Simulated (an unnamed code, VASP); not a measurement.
## Ta16H3N in two plane-wave programs

One calculation is typed for both programs; each brings its own data sets. How far apart do they land? Of the first pair: The structure shown is the start of the unnamed-code relaxation below; VASP solves that cell, so the two are compared at the walk's first step.

Main program and level: unnamed code; plane waves, with VASP 6.6.1 beside it; PBE.

### 1. Starting point

The cell holds 20 atoms: 3 H, 1 N and 16 Ta. Cell: a = 6.620 Å, b = 5.733 Å, c = 24.552 Å, α = 90.0°, β = 90.0°, γ = 54.7°. It derives from Ta. As first built, before any earlier steps moved the atoms or strained the cell (in the runner's words): kind adsorbate; added NH3; site ontop; coverage_ml 0.25; cell 2x2; faces one. Vacuum lies along c.

### 2. The unnamed code: relaxation, PBE

The unnamed code runs on its default PAW (the set named soft_2) files.

The two programs are compared at the cell with which this relaxation starts, whose forces are those of its first step.

input.yaml reads:

```yaml
crystal:
  lattice:
    - [6.62, 0.0, 0.0]
    - [3.31, 4.6810468915, 0.0]
    - [0.0, 0.0, 24.5515703372]
  atoms:
    - { symbol: H, position: [0.144842355, 0.0, 0.694520558] }
    - { symbol: H, position: [0.843901038, 0.173038215, 0.694520558] }
    - { symbol: H, position: [0.016365783, 0.826961785, 0.694520558] }
    - { symbol: "N", position: [0.002102277, 0.0, 0.679042933] }
    - { symbol: Ta, position: [0.0, 0.0, 0.59147216] }
    - { symbol: Ta, position: [0.5, 0.0, 0.59147216] }
    - { symbol: Ta, position: [0.0, 0.5, 0.59147216] }
    - { symbol: Ta, position: [0.5, 0.5, 0.59147216] }
    - { symbol: Ta, position: [0.75, 0.5, 0.496141254] }
    - { symbol: Ta, position: [0.25, 0.5, 0.496141254] }
    - { symbol: Ta, position: [0.75, 0.0, 0.496141254] }
    - { symbol: Ta, position: [0.25, 0.0, 0.496141254] }
    - { symbol: Ta, position: [0.0, 0.0, 0.400810348] }
    - { symbol: Ta, position: [0.5, 0.0, 0.400810348] }
    - { symbol: Ta, position: [0.0, 0.5, 0.400810348] }
    - { symbol: Ta, position: [0.5, 0.5, 0.400810348] }
    - { symbol: Ta, position: [0.75, 0.5, 0.305479442] }
    - { symbol: Ta, position: [0.25, 0.5, 0.305479442] }
    - { symbol: Ta, position: [0.75, 0.0, 0.305479442] }
    - { symbol: Ta, position: [0.25, 0.0, 0.305479442] }
kpoints:
  mp_grid: { grid: [6, 6, 1] }
scf:
  occupations: { method: fermi_dirac, width: 0.05 }
  n_extra_bands: 16
hamiltonian:
  xc: pbe
  pseudopotentials: { kind: paw }
output:
  forces: true
  write_potential: true
  volumetric_format: []
efield:
  axis: 3
  dipole_correction: true
relax:
  f_tol: 0.03
  max_steps: 45
  constraints: [{ sites: [12, 13, 14, 15, 16, 17, 18, 19] }]
```

Started as:

```console
> dft run input.yaml --threads 8 --pin off --max-ram 20480MiB --backend cpu --events-out ev --progress --plain --runs-dir out
```

Numbers of over 12 decimals in the logs are rounded to 6 here.

What it wrote:

```text
scf.n_extra_bands = 16 over 108 filled bands (N_el = 216.0): the run solves 124 bands
Engine: dft, aarch64-unknown-linux-gnu
Pseudopotentials: kind: paw
Pseudopotential: H, paw, valence charge 1, recommended cutoff 420 eV (normal), H.paw
Pseudopotential: N, paw, valence charge 5, recommended cutoff 420 eV (normal), N.paw
Pseudopotential: Ta, paw, valence charge 13, recommended cutoff 420 eV (normal), Ta.paw
Functional definition: PBE
  parameter kappa = 0.804
  parameter beta = 0.066725
  exchange = pbe_x(kappa = kappa, mu = beta*pi^2/3)
  correlation = pbe_c(beta = beta)
Crystal: 20 atoms, lattice volume = 760.817 Å³
Basis set: ecut = 420 eV, 14875 PW (Γ), exchange–correlation on 90×80×360 points (8 copies of the dense FFT grid, shifted against one another)
Bands: 124, of which v1, the nominal top of the filled ones, is band 108 counted from 1 (107 counted from 0)
Symmetry: 1 space group operations
Space group: P1 (ITA 1), of the structure as read, at distance tolerance 9.1e-5 Å
k-points: 20 of 36 (time reversal used)
Non-local potential: H, projectors of the file, l = 0: 2, l = 1: 1
Non-local potential: N, projectors of the file, l = 0: 2, l = 1: 2, l = 2: 1
Non-local potential: Ta, projectors of the file, l = 0: 3, l = 1: 2, l = 2: 2, l = 3: 1
PAW form: soft (Blöchl's): semilocal exchange-correlation on the pseudo side does not see the compensation charge
PAW one-centre angular grid: H, 110 points (default); XC on 64 Gauss nodes
PAW one-centre angular grid: N, 110 points (default); XC on 64 Gauss nodes
PAW one-centre angular grid: Ta, 590 points (default); XC on 64 Gauss nodes
Initial density: superposition of atomic densities (neutral atoms: chi_scale 0, normalization atom), corrected by the library's trained network
Initial wavefunctions: pseudopotential atomic-orbital guess
Functional: x = pbe(κ = 0.804, μ = 0.219515), c = pbe(β = 0.066725)
SCF iter   1: F=—  HF=-159340.325127 eV  |F-HF|=—  |Δ(HF+E_count)|=         —  Δρ=1.05e-2  dr2=3.73e1  ethr=1.77e-3  p=0.384 e·Å  D=9.13e-2 V/Å  ΔV_dip=-2.24 eV  dr2_dipole=2.16e1  V_vac-E_F(+/−)=2.90/5.15 eV  ⟨swp⟩=12.9  Hψ=12931  notcnv=0  defer=4
efield: sawtooth ramp at fractional position 0.9500 (placed from the atoms, in the widest stretch of the axis that holds none; the zero of the levels goes with the place), width 0.1000; the density the first Hamiltonian is built on has a dipole p = 0.384 e·Å; the dipole correction subtracts the counter field D = 9.13e-2 V/Å, which shifts the + side's vacuum level by -2.24 eV against the − side's; the planar-averaged density in the ramp window peaks in size at 4.9e-5 e/Å³
preconditioner: auto → LDOS  [metal: Δε(μ)=0.002 eV  Ē_g=3.631 eV  σ=0.050 eV  W_gap=0.01  n_scr=120 (ndim 8)  ℏωp=12.5 eV  f_vac=0.511  D(μ)=25.26/eV (n_scr^D=210)  β→1.0]
SCF iter   2: F=—  HF=-159339.859573 eV  |F-HF|=—  |Δ(HF+E_count)|=   4.66e-1  Δρ=3.18e-3  dr2=2.31e-1  ethr=1.77e-3  p=0.311 e·Å  D=7.39e-2 V/Å  ΔV_dip=-1.81 eV  dr2_dipole=4.97e-4  V_vac-E_F(+/−)=2.94/4.75 eV  ⟨swp⟩=3.1  Hψ=3811  notcnv=0  defer=26
SCF iter   3: F=—  HF=-159339.850419 eV  |F-HF|=—  |Δ(HF+E_count)|=   9.15e-3  Δρ=1.81e-3  dr2=7.98e-2  ethr=1.07e-4  p=0.322 e·Å  D=7.67e-2 V/Å  ΔV_dip=-1.88 eV  dr2_dipole=2.30e-2  V_vac-E_F(+/−)=2.96/4.84 eV  ⟨swp⟩=3.2  Hψ=4735  notcnv=0  defer=28
SCF iter   4: F=—  HF=-159339.839425 eV  |F-HF|=—  |Δ(HF+E_count)|=   1.10e-2  Δρ=3.35e-4  dr2=3.41e-3  ethr=3.69e-5  p=0.320 e·Å  D=7.61e-2 V/Å  ΔV_dip=-1.87 eV  dr2_dipole=8.54e-8  V_vac-E_F(+/−)=2.94/4.81 eV  ⟨swp⟩=2.2  Hψ=4423  notcnv=0  defer=28
SCF iter   5: F=—  HF=-159339.838900 eV  |F-HF|=—  |Δ(HF+E_count)|=   5.25e-4  Δρ=1.18e-4  dr2=3.39e-4  ethr=1.58e-6  p=0.322 e·Å  D=7.66e-2 V/Å  ΔV_dip=-1.88 eV  dr2_dipole=3.04e-7  V_vac-E_F(+/−)=2.94/4.82 eV  ⟨swp⟩=3.0  Hψ=4138  notcnv=0  defer=28
SCF iter   6: F=—  HF=-159339.838905 eV  |F-HF|=—  |Δ(HF+E_count)|=   4.99e-6  Δρ=4.06e-5  dr2=3.12e-5  ethr=1.57e-7  p=0.323 e·Å  D=7.67e-2 V/Å  ΔV_dip=-1.88 eV  dr2_dipole=8.90e-7  V_vac-E_F(+/−)=2.94/4.82 eV  ⟨swp⟩=2.0  Hψ=3396  notcnv=0  defer=28
SCF iter   7: F=-159339.838907 eV  HF=-159339.838909 eV  |F-HF|=2.33e-6  |Δ(HF+E_count)|=   3.43e-6  Δρ=1.39e-5  dr2=3.99e-6  ethr=1.04e-8  p=0.323 e·Å  D=7.68e-2 V/Å  ΔV_dip=-1.89 eV  dr2_dipole=2.73e-7  V_vac-E_F(+/−)=2.94/4.82 eV  ⟨swp⟩=14.0  Hψ=23983  notcnv=0
SCF 1 converged in 7 iterations: F = -159339.838907 eV  dr2 = 3.99e-6
  Residual-converged pass: ⟨swp⟩=1.0  Hψ=2560  notcnv=0  max |occ|·‖R‖ = 7.0e-9 eV (tolerance 1.0e-8 eV)  dr2=3.99e-6  dr2_onsite=1.83e-8  max |Δocc| = 1.1e-10
  greatest PAW one-centre occupation: 0.999 electrons in one spin orbital (limit 2), on the Ta atom at site 4 (counted from 0), in its partial waves of l = 0
[...]
Free energy (F): -159340.265097 eV
Harris-Foulkes:  -159340.265097 eV  (|F-HF|=1.25e-8)
Internal energy: -159340.059261 eV  (E = F + TS)
E sigma→0 (E₀):  -159340.162179 eV
Entropy (-TS):   -0.205836 eV (-10.292 meV/atom)
Fermi energy:    5.188241 eV
Dipole field:    D = 0.091837 V/Å  (p = 0.386131 e·Å, saw-weighted, corrected)
Work function:   Φ+ = 2.5573 eV   Φ− = 4.8119 eV
Levels:          The Fermi level and band energies are counted from a zero that moves with the ramp; work functions are not
--- Per-component energies (eV) ---
  E_band       = -4524.220950
  E_kinetic    = 6004.245484
  E_local      = -212204.082650  (includes V_loc(G=0)·N_el)
  E_nonlocal   = 288.642079
  E_hartree    = 103273.377352
  E_xc         = -3567.045751
  E_vxc        = -3355.360321  (∫ρ·V_xc dr)
  E_paw        = -134473.054267  (= ΣΔE_a)
  E_vpaw       = -1825.366191  (= ΣTr[D̂ρ^β])
  E_aug_tail   = -0.001478  (compensation charges beyond the density's cutoff)
  E_efield     = 0.017730  (sawtooth field / dipole correction)
  E_vefield    = 20.901856  (∫n·V_field dr)
  E_ewald      = 81337.842241
  E_smearing   = -0.205836  (= −TS)
  E_closure    = -0.000000  (closes the sum)
  Σ components = -159340.265097   (vs F -159340.265097, Δ=0.00e0)
--- Forces (eV/Å), atoms counted from 1 ---
  atom   1  H      0.01955663    -0.00025967    -0.01055889
  atom   2  H     -0.00309251     0.01068698    -0.01533023
  atom   3  H     -0.00246257    -0.00998062    -0.01531311
  atom   4  N     -0.01348300    -0.00044076     0.00547856
  atom   5  Ta    -0.00795924     0.00011691     0.02260400
  atom   6  Ta     0.00931232     0.00005591    -0.00431481
  atom   7  Ta     0.00055083    -0.00058139    -0.00280747
  atom   8  Ta     0.00063983     0.00038128    -0.00279942
  atom   9  Ta     0.00558129    -0.00847069     0.00381845
  atom  10  Ta     0.00554110     0.00851180     0.00384094
  atom  11  Ta    -0.01115348    -0.00001036    -0.00267891
  atom  12  Ta    -0.00411274     0.00000693     0.01580474
  atom  13  Ta    -0.01232382     0.00000343    -0.33766941
  atom  14  Ta     0.00008590    -0.00000533    -0.54212392
  atom  15  Ta     0.00186791    -0.00665056    -0.45566574
  atom  16  Ta     0.00186580     0.00663875    -0.45567169
  atom  17  Ta     0.00180099    -0.02739900     0.45678791
  atom  18  Ta     0.00180043     0.02740266     0.45679070
  atom  19  Ta    -0.05348001    -0.00000168     0.44463863
  atom  20  Ta     0.05947455    -0.00000198     0.43506902
  max |Σ_I F_I| component: 1.01e-4 eV/Å
--- Band table (eV; the first three rows and the last of 20) ---
  k-point 0: bands = [... 104 lower, 5.3080, 5.3481, 5.4857, 5.5926, 5.7438, 6.1810, 6.1930, 6.3716, ... 12 higher]
  k-point 1: bands = [... 104 lower, 5.2746, 5.4164, 5.4369, 5.6083, 5.7534, 5.8197, 5.8726, 5.8838, ... 12 higher]
  k-point 2: bands = [... 104 lower, 5.1893, 5.2056, 5.2767, 5.3572, 5.3771, 5.4888, 5.5117, 5.5669, ... 12 higher]
  k-point 19: bands = [... 104 lower, 4.7160, 4.7666, 4.8405, 4.8670, 4.8901, 4.9111, 5.1570, 5.2505, ... 12 higher]
--- Relaxed structure (6 steps of the walk, 5 accepted, 0 SCFs on fresh bases) ---
  F+E_penalty+E_count = -159340.26509730 eV   max|allowed force component| = 2.260e-2 eV/Å
  atoms:
    - { symbol: H, position: [0.146767, -0.000276191, 0.706016] }
    - { symbol: H, position: [0.839137, 0.178029, 0.706552] }
    - { symbol: H, position: [0.016748, 0.822169, 0.706546] }
    - { symbol: N, position: [0.000702551, -2.287746288491944e-5, 0.692258] }
    - { symbol: Ta, position: [-0.00365492, -7.275876222465839e-7, 0.597669] }
    - { symbol: Ta, position: [0.503031, -5.7420890861016305e-6, 0.587222] }
    - { symbol: Ta, position: [0.000967807, 0.498012, 0.586246] }
    - { symbol: Ta, position: [0.498972, 0.501995, 0.586246] }
    - { symbol: Ta, position: [0.750741, 0.498377, 0.495291] }
    - { symbol: Ta, position: [0.249119, 0.501623, 0.495290] }
    - { symbol: Ta, position: [0.750035, 4.7465212153990904e-8, 0.496501] }
    - { symbol: Ta, position: [0.249930, -1.4289014238478956e-8, 0.496924] }
    - { symbol: Ta, position: [0.0, 0.0, 0.400810348] }
    - { symbol: Ta, position: [0.5, 0.0, 0.400810348] }
    - { symbol: Ta, position: [0.0, 0.5, 0.400810348] }
    - { symbol: Ta, position: [0.500000, 0.5, 0.400810348] }
    - { symbol: Ta, position: [0.75, 0.5, 0.305479442] }
    - { symbol: Ta, position: [0.25, 0.5, 0.305479442] }
    - { symbol: Ta, position: [0.750000, 0.0, 0.305479442] }
    - { symbol: Ta, position: [0.25, 0.0, 0.305479442] }
```

Run time: 2.4 min. Hardware: 8 threads of Arm Neoverse V2, shared host; peak memory 3.9 GiB.

(Part 1 of 3 ends here.)

[Lines on the potential files, build, host, timing and source positions are cut from VASP's logs without a mark.]

[Logs are printed without paths, hosts, clocks, repeated set-up lines and the standing remarks that a program may print on its own settings, such as how far it seeks lower states.]

[Hosts, paths, dates, database ids (printed as entryN), source tags and the programs' standing remarks are cut or masked in the printed files.]

[VASP runs that did not converge can be left out without a line of their own.]
